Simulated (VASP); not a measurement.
A convergence study with VASP on Pd (fcc): a few settings are varied, all else stays as given below, so the limit is that of these other settings. The cell's lengths are 1 % over those of the tabulated start, so it is off equilibrium.

```yaml
crystal:
  lattice:
    - [0.00000, 1.96445, 1.96445]
    - [1.96445, 0.00000, 1.96445]
    - [1.96445, 1.96445, 0.00000]
  atoms:
    - { symbol: Pd, position: [0.00000, 0.00000, 0.00000] }
```

The numbers are results of PBE GGA, VASP's PBE PAW potentials (set 64) (plane waves; VASP 6.6.1), not measurements. The last row used: LREAL = Auto, 600 eV cut-off, 14×14×14 Γ-centred mesh, first-order Methfessel-Paxton smearing of 0.10 eV, potentials Pd.

```csv
setting,E (eV/atom),pressure (GPa),plane waves
"ENCUT = 300, LREAL = .FALSE., PREC = Normal",-5.2099,1.60,190
"ENCUT = 400, LREAL = .FALSE., PREC = Normal",-5.2048,1.28,290
"ENCUT = 500, LREAL = .FALSE., PREC = Normal",-5.2050,1.72,393
"ENCUT = 600, LREAL = .FALSE., PREC = Normal",-5.2053,1.63,531
"ENCUT = 300, LREAL = .FALSE., PREC = Accurate",-5.2099,1.57,190
"ENCUT = 400, LREAL = .FALSE., PREC = Accurate",-5.2048,1.28,290
"ENCUT = 500, LREAL = .FALSE., PREC = Accurate",-5.2050,1.72,393
"ENCUT = 600, LREAL = .FALSE., PREC = Accurate",-5.2053,1.63,531
"ENCUT = 300, LREAL = Auto, PREC = Normal",___,1.68,190
"ENCUT = 400, LREAL = Auto, PREC = Normal",-5.2049,1.08,290
"ENCUT = 500, LREAL = Auto, PREC = Normal",-5.2052,1.68,393
"ENCUT = 600, LREAL = Auto, PREC = Normal",-5.2057,1.47,531
"ENCUT = 300, LREAL = Auto, PREC = Accurate",-5.2101,1.60,190
"ENCUT = 400, LREAL = Auto, PREC = Accurate",-5.2047,1.30,290
"ENCUT = 500, LREAL = Auto, PREC = Accurate",-5.2053,1.61,393
"ENCUT = 600, LREAL = Auto, PREC = Accurate",-5.2057,1.67,531
```

Problem. One entry is withheld; estimate it from the other rows.

Solution. 
- ENCUT = 300, LREAL = Auto, PREC = Normal, E (eV/atom): -5.2102

Left out are rungs that failed or repeat a setting and relaxations that didn't move; long series are thinned to 24 rows.

The compound is Pd in the fcc structure. The cell was not relaxed at this level.
